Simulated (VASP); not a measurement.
Consider the following.

```
MgTe
1.0
    0.00000     3.23223     3.23223
    3.23223     0.00000     3.23223
    3.23223     3.23223     0.00000
Mg Te
1 1
Direct
  0.00000   0.00000   0.00000
  0.25000   0.25000   0.25000
```

Level of theory: optB86b-vdW, VASP's PBE PAW potentials (set 64) (plane waves; VASP). Numerical set-up: 520 eV cut-off, Gaussian smearing of 0.050 eV, potentials Mg Te.

Unless said otherwise, spin-orbit coupling is left out, though it shifts the bands of the heavy elements here.

Task: What does the run give for the band gap (along the path) with the smallest direct gap where there is one?

Result: 
```yaml
band gap (along the path): 2.41 eV
smallest direct gap (along the path): 2.41 eV
```

Only differences to runs with the same potentials and settings are physical.

The compound is MgTe in the zinc blende structure, whereas wurtzite is the usual form. It was relaxed first.
